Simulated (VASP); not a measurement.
Calculation: PBE GGA, VASP's PBE PAW potentials (set 64) (plane waves; VASP).

A VASP calculation is set up with these files.

**POSCAR**
```
SiSe2
1.0
 -3.3720650000   4.7715450000   2.9649570000
  3.3720650000  -4.7715450000   2.9649570000
  3.3720650000   4.7715450000  -2.9649570000
Si Se
2 4
Cart
 -0.0000000000   0.0000000000   4.4474355000
  0.0000000000   0.0000000000   1.4824785000
  1.2764614851  -1.2058648524   2.9649570000
  2.0956035149   5.9774098524   0.0000000000
  1.2764614851   1.2058648524  -0.0000000000
  2.0956035149   3.5656801476   2.9649570000
```

### KPOINTS
```
Automatic mesh
0
Gamma
3 3 3
0 0 0
```

INCAR:
```
# general
SYSTEM  = SiSe2
PREC    = Accurate
ENCUT   = 300   # plane-wave cut-off (eV)
LREAL   = F   # projection in real space or not
LASPH   = T   # aspherical one-centre terms

# electronic loop
EDIFF   = 1E-6   # SCF stop (eV)
NELM    = 100
ALGO    = Normal   # blocked Davidson
LMAXMIX = 4

# smearing
ISMEAR  = 0   # Gaussian
SIGMA   = 0.01

# functional
GGA     = PE

# ions
IBRION  = 2   # conjugate gradients
NSW     = 50
ISIF    = 3   # ions, shape and volume
EDIFFG  = -0.01   # ionic stop

# output
LWAVE   = F
LCHARG  = F
```

POTCAR, in this order: Si Se (PBE.64 set). Program: vasp_std.

Energy and stress use the plane-wave basis of the starting cell.

Q: Estimate the energy per atom (σ→0), volume per atom.

A: 
The energy per atom (σ→0) is -4.594 eV/atom. The volume per atom comes out as 34.26 Å³/atom.

**OSZICAR**
```
...
       N       E                     dE             d eps       ncg     rms          rms(c)
DAV:   1    -0.275648794423E+02   -0.11829E-02   -0.92818E-02   320   0.147E+00    0.171E-01
DAV:   2    -0.275641896105E+02    0.68983E-03   -0.25493E-03   328   0.293E-01    0.881E-02
DAV:   3    -0.275638078102E+02    0.38180E-03   -0.90336E-04   360   0.143E-01    0.321E-02
DAV:   4    -0.275637984522E+02    0.93580E-05   -0.94385E-05   432   0.474E-02    0.197E-02
DAV:   5    -0.275638011504E+02   -0.26982E-05   -0.73486E-06   372   0.158E-02    0.428E-03
DAV:   6    -0.275638018631E+02   -0.71262E-06   -0.13079E-06   204   0.631E-03
  37 F= -.27563802E+02 E0= -.27563802E+02  d E =-.104757E-03
```

The structure comes from a computed database's SiSe2 entry; how it stands against other phases isn't given here. This run relaxes it. The crystal is built of chains of edge-sharing SiSe4 tetrahedra, held together largely by dispersion forces. PBE without a dispersion correction describes these poorly, so the spacing between chains, and with it the volume, tends to come out too large. Symmetry was kept, so distortions that lower it aren't found. The k-mesh is coarse (spacing up to 0.47 per Å, 2π included), so the numbers may not be converged in it. The run is one of a series of settings (EDIFFG = -0.01, IBRION = 2, ISIF = 3, NSW = 50 against the base run), some of them coarse on purpose.
